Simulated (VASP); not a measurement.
Method: PBEsol GGA, VASP's PBE PAW potentials (set 64) (plane waves; VASP).

VASP ran on this input.

### KPOINTS
```
kpoints
0
Gamma
 8 8 2
```

### INCAR
```
# general
SYSTEM  =InSe
PREC    =Accurate
ENCUT   =400
LREAL   =F   # projection in real space or not
LASPH   =T

# electronic loop
EDIFF   =1E-8   # SCF stop (eV)
NELM    =100   # most electronic steps
ALGO    =Normal   # blocked Davidson
LMAXMIX =4

# smearing
ISMEAR  =0   # Gaussian
SIGMA   =0.01   # width (eV)

# functional
GGA     =PS   # PBEsol

# ions
IBRION  =8
NSW     =1   # most ionic steps

# output
LWAVE   =F
LCHARG  =F

# other
LEPSILON=T
```

### POSCAR
```
InSe
1
    4.0122516001     0.0000000000     0.0000000000
   -2.0061258001     3.4747122041     0.0000000000
    0.0000000000     0.0000000000    16.8039920723
In Se
4 4
Direct
  0.0000000000   0.0000000000   0.5826507832
  0.0000000000   0.0000000000   0.4173492168
  0.3333330000   0.6666670000   0.9173079078
  0.3333330000   0.6666670000   0.0826920922
  0.6666670000   0.3333330000   0.8411392993
  0.6666670000   0.3333330000   0.1588607007
  0.3333330000   0.6666670000   0.6587319231
  0.3333330000   0.6666670000   0.3412680769
```

POTCAR, in this order: In_d Se (PBE.64 set). Program: vasp_std.

The run wrote:

### OSZICAR
```
...
RMM:   3    -0.278360008204E+03   -0.30740E+01   -0.19581E+01  3200   0.191E+01
RMM:   4    -0.278701215656E+03   -0.34121E+00   -0.23017E+00  3234   0.581E+00
RMM:   5    -0.278721134035E+03   -0.19918E-01   -0.45626E-01  3363   0.251E+00
RMM:   6    -0.278727390310E+03   -0.62563E-02   -0.62238E-02  3440   0.849E-01
RMM:   7    -0.278728480397E+03   -0.10901E-02   -0.12306E-02  3592   0.352E-01
RMM:   8    -0.278728489526E+03   -0.91289E-05   -0.12648E-03  3847   0.167E-01
RMM:   9    -0.278728561415E+03   -0.71889E-04   -0.72502E-04  3827   0.829E-02
RMM:  10    -0.278728529477E+03    0.31938E-04   -0.40503E-04  3923   0.491E-02
RMM:  11    -0.278728528489E+03    0.98778E-06   -0.12553E-03  3923   0.342E-02
RMM:  12    -0.278728627878E+03   -0.99389E-04   -0.15218E-03  4025   0.306E-02
RMM:  13    -0.278728534593E+03    0.93284E-04    0.36745E-04  4034   0.287E-02
RMM:  14    -0.278728607825E+03   -0.73231E-04   -0.76710E-04  4099   0.278E-02
RMM:  15    -0.278728527346E+03    0.80479E-04   -0.71418E-04  4168   0.275E-02
RMM:  16    -0.278728640771E+03   -0.11343E-03   -0.12995E-03  4238   0.275E-02
 Linear response G [H, r] |phi>, progress :
  Direction:   3
       N       E                     dE             d eps       ncg     rms
RMM:   1    -0.232082658222E+03   -0.23208E+03    0.14205E+03  2528   0.186E+02
RMM:   2    -0.268629982472E+03   -0.36547E+02   -0.22622E+02  2838   0.529E+01
RMM:   3    -0.267331002917E+03    0.12990E+01   -0.20700E+01  3193   0.203E+01
RMM:   4    -0.267430107239E+03   -0.99104E-01   -0.23246E-01  3266   0.561E+00
RMM:   5    -0.267152799352E+03    0.27731E+00    0.44269E+00  3228   0.231E+00
RMM:   6    -0.267589786045E+03   -0.43699E+00    0.43069E-01  3535   0.104E+00
RMM:   7    -0.267575269652E+03    0.14516E-01    0.70172E-01  3644   0.359E-01
RMM:   8    -0.267636663287E+03   -0.61394E-01    0.79407E-02  3747   0.152E-01
RMM:   9    -0.267645361742E+03   -0.86985E-02    0.10031E-02  3860   0.715E-02
RMM:  10    -0.267641978637E+03    0.33831E-02    0.43825E-02  3991   0.377E-02
RMM:  11    -0.267648395203E+03   -0.64166E-02   -0.27345E-02  4023   0.262E-02
RMM:  12    -0.267656227413E+03   -0.78322E-02   -0.11922E-01  4090   0.215E-02
RMM:  13    -0.267652423375E+03    0.38040E-02   -0.50291E-02  4120   0.198E-02
RMM:  14    -0.267653601620E+03   -0.11782E-02   -0.68592E-02  4201   0.191E-02
RMM:  15    -0.267655452505E+03   -0.18509E-02   -0.88534E-02  4231   0.189E-02
RMM:  16    -0.267656836831E+03   -0.13843E-02   -0.11294E-01  4322   0.188E-02
 Linear response to external field (no local field effect), progress :
  Direction:   1
       N       E                     dE             d eps       ncg     rms          rms(c)
RMM:   1    -0.374461381719E+01   -0.37446E+01   -0.13124E+01  2639   0.796E+00
RMM:   2    -0.477159379191E+01   -0.10270E+01   -0.29202E-01  3102   0.232E+00
RMM:   3    -0.478795656522E+01   -0.16363E-01   -0.58152E-02  3378   0.757E-01
RMM:   4    -0.478900186953E+01   -0.10453E-02   -0.38654E-03  3328   0.235E-01
RMM:   5    -0.478914591178E+01   -0.14404E-03   -0.68999E-04  3438   0.876E-02
RMM:   6    -0.478914828012E+01   -0.23683E-05   -0.14222E-04  3387   0.405E-02
RMM:   7    -0.478914986656E+01   -0.15864E-05   -0.65038E-05  3508   0.203E-02
RMM:   8    -0.478914912991E+01    0.73666E-06   -0.30797E-05  3544   0.119E-02
RMM:   9    -0.478914927575E+01   -0.14584E-06   -0.11845E-05  3704   0.565E-03
RMM:  10    -0.478914923304E+01    0.42715E-07   -0.10804E-05  3494   0.271E-03
RMM:  11    -0.478914933494E+01   -0.10191E-06   -0.86394E-06  3439   0.205E-03
RMM:  12    -0.478914927871E+01    0.56233E-07   -0.13752E-05  3328   0.184E-03
RMM:  13    -0.478914927284E+01    0.58663E-08   -0.10335E-05  3371   0.176E-03
RMM:  14    -0.478914925361E+01    0.19231E-07   -0.68755E-06  3405   0.173E-03
RMM:  15    -0.478914926290E+01   -0.92885E-08   -0.13207E-05  3448   0.169E-03
 Linear response to external field (no local field effect), progress :
  Direction:   2
       N       E                     dE             d eps       ncg     rms          rms(c)
RMM:   1    -0.468368599988E+01   -0.46837E+01   -0.16816E+01  2608   0.820E+00
RMM:   2    -0.592979733388E+01   -0.12461E+01   -0.38514E-01  3088   0.239E+00
RMM:   3    -0.594834854854E+01   -0.18551E-01   -0.76568E-02  3365   0.800E-01
RMM:   4    -0.594999866644E+01   -0.16501E-02   -0.57996E-03  3352   0.241E-01
RMM:   5    -0.595013872321E+01   -0.14006E-03   -0.54757E-04  3414   0.844E-02
RMM:   6    -0.595015763242E+01   -0.18909E-04   -0.14871E-04  3370   0.388E-02
RMM:   7    -0.595015603187E+01    0.16005E-05   -0.50465E-05  3511   0.185E-02
RMM:   8    -0.595015746935E+01   -0.14375E-05   -0.10611E-05  3517   0.110E-02
RMM:   9    -0.595015713531E+01    0.33404E-06   -0.26821E-05  3685   0.611E-03
RMM:  10    -0.595015739199E+01   -0.25669E-06   -0.23264E-05  3529   0.357E-03
RMM:  11    -0.595015724141E+01    0.15058E-06   -0.15874E-05  3354   0.224E-03
RMM:  12    -0.595015743786E+01   -0.19645E-06   -0.16967E-05  3290   0.201E-03
RMM:  13    -0.595015727624E+01    0.16162E-06   -0.13111E-05  3303   0.192E-03
RMM:  14    -0.595015741471E+01   -0.13847E-06   -0.16529E-05  3332   0.189E-03
RMM:  15    -0.595015729043E+01    0.12428E-06   -0.14713E-05  3384   0.186E-03
 Linear response to external field (no local field effect), progress :
  Direction:   3
       N       E                     dE             d eps       ncg     rms          rms(c)
RMM:   1    -0.566885305059E+01   -0.56689E+01   -0.24273E+01  2654   0.837E+00
RMM:   2    -0.206955905786E+02   -0.15027E+02   -0.59270E-01  3068   0.237E+00
RMM:   3    -0.207212098555E+02   -0.25619E-01   -0.44239E-02  3354   0.683E-01
RMM:   4    -0.207230328744E+02   -0.18230E-02   -0.32785E-03  3334   0.197E-01
RMM:   5    -0.207230904462E+02   -0.57572E-04   -0.44236E-04  3357   0.722E-02
RMM:   6    -0.207230956563E+02   -0.52101E-05   -0.14869E-04  3403   0.314E-02
RMM:   7    -0.207230936655E+02    0.19908E-05    0.18457E-04  3490   0.159E-02
RMM:   8    -0.207230954153E+02   -0.17498E-05   -0.43840E-04  3525   0.912E-03
RMM:   9    -0.207230946203E+02    0.79504E-06    0.16615E-05  3683   0.602E-03
RMM:  10    -0.207230953791E+02   -0.75883E-06   -0.11729E-04  3531   0.423E-03
RMM:  11    -0.207230949182E+02    0.46092E-06   -0.18946E-05  3392   0.260E-03
RMM:  12    -0.207230951135E+02   -0.19530E-06   -0.62434E-05  3348   0.173E-03
RMM:  13    -0.207230950741E+02    0.39421E-07   -0.10942E-06  3335   0.152E-03
RMM:  14    -0.207230951060E+02   -0.31959E-07   -0.37002E-05  3363   0.147E-03
RMM:  15    -0.207230951322E+02   -0.26150E-07   -0.14616E-05  3427   0.145E-03
RMM:  16    -0.207230952066E+02   -0.74436E-07   -0.30816E-05  3434   0.144E-03
 Linear response to external field, progress :
  Direction:   1
```

OUTCAR:
```
------------------------ aborting loop because EDIFF is reached ----------------------------------------

 HEAD OF MICROSCOPIC STATIC DIELECTRIC TENSOR (INDEPENDENT PARTICLE, excluding Hartree and local field effects)
 ------------------------------------------------------
           9.295103    -0.000000     0.000000
          -0.000000     9.295105     0.000000
           0.000000     0.000000    33.013343
 ------------------------------------------------------
```
(Selected blocks of OUTCAR.)

The out-of-plane value of 33 isn't a reliable property of InSe: the response step G [H, r] along direction 3 stalled with its energy still changing in the third decimal, and the 8 8 2 mesh wasn't checked for convergence here. The tensor also leaves out local fields, and the run stopped before it could add them.

**stdout**
```
...
 Linear response to external field (no local field effect), progress :
  Direction:   3
       N       E                     dE             d eps       ncg     rms          rms(c)
RMM:   1    -0.566885305059E+01   -0.56689E+01   -0.24273E+01  2654   0.837E+00
RMM:   2    -0.206955905786E+02   -0.15027E+02   -0.59270E-01  3068   0.237E+00
RMM:   3    -0.207212098555E+02   -0.25619E-01   -0.44239E-02  3354   0.683E-01
RMM:   4    -0.207230328744E+02   -0.18230E-02   -0.32785E-03  3334   0.197E-01
RMM:   5    -0.207230904462E+02   -0.57572E-04   -0.44236E-04  3357   0.722E-02
RMM:   6    -0.207230956563E+02   -0.52101E-05   -0.14869E-04  3403   0.314E-02
RMM:   7    -0.207230936655E+02    0.19908E-05    0.18457E-04  3490   0.159E-02
RMM:   8    -0.207230954153E+02   -0.17498E-05   -0.43840E-04  3525   0.912E-03
RMM:   9    -0.207230946203E+02    0.79504E-06    0.16615E-05  3683   0.602E-03
RMM:  10    -0.207230953791E+02   -0.75883E-06   -0.11729E-04  3531   0.423E-03
RMM:  11    -0.207230949182E+02    0.46092E-06   -0.18946E-05  3392   0.260E-03
RMM:  12    -0.207230951135E+02   -0.19530E-06   -0.62434E-05  3348   0.173E-03
RMM:  13    -0.207230950741E+02    0.39421E-07   -0.10942E-06  3335   0.152E-03
RMM:  14    -0.207230951060E+02   -0.31959E-07   -0.37002E-05  3363   0.147E-03
RMM:  15    -0.207230951322E+02   -0.26150E-07   -0.14616E-05  3427   0.145E-03
RMM:  16    -0.207230952066E+02   -0.74436E-07   -0.30816E-05  3434   0.144E-03
 change of polarisation eV/A/(eV/A) component  3 :    -0.000    -0.000    41.446
 dielectric tensor                  component  3 :    -0.000    -0.000    33.013
 Linear response to external field, progress :
  Direction:   1

 -----------------------------------------------------------------------------
|                     _     ____    _    _    _____     _                     |
|                    | |   |  _ \  | |  | |  / ____|   | |                    |
|                    | |   | |_) | | |  | | | |  __    | |                    |
|                    |_|   |  _ <  | |  | | | | |_ |   |_|                    |
|                     _    | |_) | | |__| | | |__| |    _                     |
|                    (_)   |____/   \____/   \_____|   (_)                    |
|                                                                             |
|                                                                             |
|     internal error in GENERATE_KPOINTS_TRANS: number of G-vector            |
|     changed in star 4240 4242                                               |
|                                                                             |
|     If you are not a developer, you should not encounter this problem.      |
|     Please submit a bug report.                                             |
|                                                                             |
 -----------------------------------------------------------------------------
```

VASP stops with an error: internal error in GENERATE_KPOINTS_TRANS: number of G-vector changed in star 4240 4242 If you are not a developer, you should not encounter this problem. Please submit a bug report.

Without a dispersion term in the relaxation, distances and binding between the weakly bound layers, chains or molecules are unreliable, and so is what depends on them.

The structure comes from a computed database's InSe entry (P-6m2); how it stands against other phases isn't given here. It was relaxed first, which changed the volume by -9 %.
